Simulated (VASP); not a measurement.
These are PBE GGA, VASP's PBE PAW potentials (set 64) (plane waves; VASP) values and carry that method's errors.

Input for VASP

KPOINTS:
```
Automatic mesh
0
Gamma
10 10 5
0 0 0
```

INCAR:
```
SYSTEM=BN
PREC=Accurate; ENCUT=620; LREAL=.FALSE.
LASPH=.TRUE.
EDIFF=1E-6; NELM=100; ALGO=Normal
ISMEAR=0; SIGMA=0.05
GGA=PE
IBRION=2; NSW=40; ISIF=3
EDIFFG=-0.02; PSTRESS=50
LWAVE=.FALSE.; LCHARG=.FALSE.
```

POSCAR:
```
BN
1
    1.2775625614    -2.2128034879     0.0000000000
    1.2775625614     2.2128034879     0.0000000000
    0.0000000000     0.0000000000     4.2254280639
B N
2 2
Direct
  0.6666670000   0.3333330000   0.5002373476
  0.3333330000   0.6666670000   0.0002373476
  0.6666670000   0.3333330000   0.8747626524
  0.3333330000   0.6666670000   0.3747626524
```

POTCAR, in this order: B N (PBE.64 set). Program: vasp_std.

The run wrote:

OUTCAR:
```
 ion  position               nearest neighbor table
   1  0.667  0.333  0.500-   4 1.57   4 1.57   4 1.57   3 1.58
   2  0.333  0.667  0.000-   3 1.57   3 1.57   3 1.57   4 1.58
   3  0.667  0.333  0.875-   2 1.57   2 1.57   2 1.57   1 1.58
   4  0.333  0.667  0.375-   1 1.57   1 1.57   1 1.57   2 1.58
  LATTYP: Found a hexagonal cell.
 ALAT       =     2.5551253148
 C/A-ratio  =     1.6537067828
 Subroutine PRICEL returns:
 Original cell was already a primitive cell.
 Subroutine GETGRP returns: Found 12 space group operations
The static configuration has the point symmetry C_3v.
 The point group associated with its full space group is C_6v.
The dynamic configuration has the point symmetry C_3v.
 Subroutine INISYM returns: Found 12 space group operations
 Subroutine IBZKPT returns following result:
 Found     42 irreducible k-points:

 Following reciprocal coordinates:
            Coordinates               Weight
  0.000000  0.000000  0.000000      1.000000
  0.100000 -0.000000  0.000000      6.000000
  0.200000 -0.000000  0.000000      6.000000
  0.300000 -0.000000  0.000000      6.000000
  0.400000 -0.000000  0.000000      6.000000
  0.500000 -0.000000  0.000000      3.000000
  0.100000  0.100000  0.000000      6.000000
  0.200000  0.100000  0.000000     12.000000
  0.300000  0.100000  0.000000     12.000000
  0.400000  0.100000  0.000000     12.000000
  0.200000  0.200000  0.000000      6.000000
  0.300000  0.200000  0.000000     12.000000
  0.400000  0.200000  0.000000      6.000000
  0.300000  0.300000  0.000000      6.000000
  0.000000  0.000000  0.200000      2.000000
  0.100000 -0.000000  0.200000     12.000000
  0.200000 -0.000000  0.200000     12.000000
  0.300000 -0.000000  0.200000     12.000000
  0.400000 -0.000000  0.200000     12.000000
  0.500000 -0.000000  0.200000      6.000000
...
```

OSZICAR:
```
       N       E                     dE             d eps       ncg     rms          rms(c)
DAV:   1     0.643026543112E+02    0.64303E+02   -0.98194E+03  1008   0.150E+03
DAV:   2    -0.334536150927E+02   -0.97756E+02   -0.90053E+02  1428   0.326E+02
DAV:   3    -0.367304852934E+02   -0.32769E+01   -0.32617E+01  1340   0.590E+01
DAV:   4    -0.367535998217E+02   -0.23115E-01   -0.23096E-01  1272   0.510E+00
DAV:   5    -0.367539065597E+02   -0.30674E-03   -0.30618E-03  1320   0.529E-01    0.937E+00
DAV:   6    -0.350048042947E+02    0.17491E+01   -0.47987E+00  1304   0.194E+01    0.446E+00
DAV:   7    -0.348716518534E+02    0.13315E+00   -0.22768E-01  1208   0.526E+00    0.268E+00
DAV:   8    -0.348427223491E+02    0.28930E-01   -0.74456E-02  1112   0.257E+00    0.239E-01
DAV:   9    -0.348415966286E+02    0.11257E-02   -0.26528E-03  1300   0.622E-01    0.124E-01
DAV:  10    -0.348418592941E+02   -0.26267E-03   -0.41320E-04  1184   0.204E-01    0.282E-02
DAV:  11    -0.348418631774E+02   -0.38833E-05   -0.74333E-05  1304   0.784E-02    0.137E-02
DAV:  12    -0.348418641214E+02   -0.94403E-06   -0.87449E-06  1276   0.295E-02
   1 F= -.34096300E+02 E0= -.34096300E+02  d E =-.340963E+02
       N       E                     dE             d eps       ncg     rms          rms(c)
DAV:   1    -0.348458814001E+02   -0.40182E-02   -0.73618E-01  1168   0.924E+00    0.115E+00
DAV:   2    -0.348214764460E+02    0.24405E-01   -0.56968E-02  1256   0.229E+00    0.381E-01
DAV:   3    -0.348199559565E+02    0.15205E-02   -0.75556E-03  1316   0.843E-01    0.121E-01
DAV:   4    -0.348196945817E+02    0.26137E-03   -0.48468E-04  1232   0.212E-01    0.594E-02
DAV:   5    -0.348196412401E+02    0.53342E-04   -0.11487E-04  1208   0.911E-02    0.250E-02
DAV:   6    -0.348196405020E+02    0.73809E-06   -0.11345E-05  1316   0.360E-02    0.241E-03
DAV:   7    -0.348196402694E+02    0.23254E-06   -0.30219E-07   696   0.640E-03
   2 F= -.34095336E+02 E0= -.34095336E+02  d E =0.963760E-03
       N       E                     dE             d eps       ncg     rms          rms(c)
DAV:   1    -0.348442403664E+02   -0.24600E-01   -0.19610E-01  1164   0.472E+00    0.595E-01
DAV:   2    -0.348376253630E+02    0.66150E-02   -0.15853E-02  1264   0.120E+00    0.194E-01
DAV:   3    -0.348372343813E+02    0.39098E-03   -0.19386E-03  1296   0.426E-01    0.617E-02
DAV:   4    -0.348371602335E+02    0.74148E-04   -0.12982E-04  1252   0.109E-01    0.295E-02
DAV:   5    -0.348371439688E+02    0.16265E-04   -0.30491E-05  1188   0.467E-02    0.124E-02
DAV:   6    -0.348371426977E+02    0.12711E-05   -0.23825E-06   972   0.174E-02    0.127E-03
DAV:   7    -0.348371427456E+02   -0.47950E-07   -0.20134E-07   620   0.777E-03
   3 F= -.34101882E+02 E0= -.34101882E+02  d E =-.558266E-02
```

OUTCAR:
```
------------------------ aborting loop because EDIFF is reached ----------------------------------------
  FORCE on cell =-STRESS in cart. coord.  units (eV):
  Direction    XX          YY          ZZ          XY          YZ          ZX
  --------------------------------------------------------------------------------------
  Total        0.7302530      0.7302531      0.7396152      0.0000000     -0.0000000      0.0000000
  in kB       49.6594842     49.6594941     50.2961403      0.0000000     -0.0000000      0.0000000
  external PRESSURE =      -0.1282938 kB  Pullay stress =      50.0000000 kB
  volume of cell :       23.56
      direct lattice vectors                 reciprocal lattice vectors
     1.271652726 -2.202567351  0.000000000     0.393189107 -0.227007814 -0.000000000
     1.271652726  2.202567351 -0.000000000     0.393189107  0.227007814  0.000000000
     0.000000000 -0.000000000  4.205852166     0.000000000  0.000000000  0.237763944
  FREE ENERGIE OF THE ION-ELECTRON SYSTEM (eV)
  ---------------------------------------------------
  free  energy   TOTEN  =       -34.8371427456 eV

  energy  without entropy=      -34.8371427456  energy(sigma->0) =      -34.83714275
  enthalpy is  TOTEN    =       -34.1018823990 eV   P V=        0.7352603467

 reached required accuracy - stopping structural energy minimisation
```
(Selected blocks of OUTCAR.)

File CONTCAR:
```
BN
   1.00000000000000
     1.2716527255989489   -2.2025673508742747    0.0000000000000000
     1.2716527255989489    2.2025673508742747   -0.0000000000000000
     0.0000000000000000   -0.0000000000000000    4.2058521656400982
  B               N
     2     2
Direct
     0.6666669999999968    0.3333330000000032    0.5001954173783671
     0.3333330000000032    0.6666669999999968    0.0001954173783672
     0.6666669999999968    0.3333330000000032    0.8748045826216329
     0.3333330000000032    0.6666669999999968    0.3748045826216328
```

File OUTCAR:
```
 val. band max:        7.5944696209   @ k =   0.0000   0.0000   0.0000

 cond. band min:      12.9789008954   @ k =   0.3000   0.3000   0.0000


 Fermi energy:         7.9012665757

 k-point     1 :       0.0000    0.0000    0.0000
  band No.  band energies     occupation
      1     -12.8450      2.00000
      2      -8.6758      2.00000
      3      -3.3515      2.00000
      4       5.4621      2.00000
      5       5.4622      2.00000
      6       7.3277      2.00000
      7       7.5944      2.00000
      8       7.5945      2.00000
      9      15.9806      0.00000
     10      15.9807      0.00000
     11      16.2246      0.00000
     12      17.1617      0.00000

 k-point     2 :       0.1000   -0.0000    0.0000
  band No.  band energies     occupation
      1     -12.6272      2.00000
      2      -8.5091      2.00000
      3      -3.1357      2.00000
      4       4.4900      2.00000
      5       5.0655      2.00000
      6       6.7868      2.00000
      7       7.1125      2.00000
      8       7.3678      2.00000
      9      15.6626      0.00000
     10      16.4089      0.00000
     11      16.5529      0.00000
     12      17.8445      0.00000

 k-point     3 :       0.2000   -0.0000    0.0000
  band No.  band energies     occupation
      1     -11.9838      2.00000
      2      -8.0448      2.00000
      3      -2.5005      2.00000
      4       2.3166      2.00000
      5       4.2103      2.00000
      6       4.9133      2.00000
      7       6.4624      2.00000
      8       6.7837      2.00000
      9      15.1578      0.00000
     10      16.9813      0.00000
     11      17.3159      0.00000
     12      18.5918      0.00000

 k-point     4 :       0.3000   -0.0000    0.0000
  band No.  band energies     occupation
      1     -10.9553      2.00000
      2      -7.4372      2.00000
      3      -1.4975      2.00000
      4       0.0112      2.00000
      5       2.7497      2.00000
      6       3.3690      2.00000
...
```

The compound is BN in the wurtzite structure, a metastable high-pressure form. This run relaxes it under an external pressure of 5 GPa. Symmetry was kept, so distortions that lower it aren't found. The band edges are those on the k-mesh, which misses the point K (1/3, 1/3, 0). The conduction band minimum of wurtzite BN lies at K, so the one printed at (0.3, 0.3, 0) is somewhat too high.
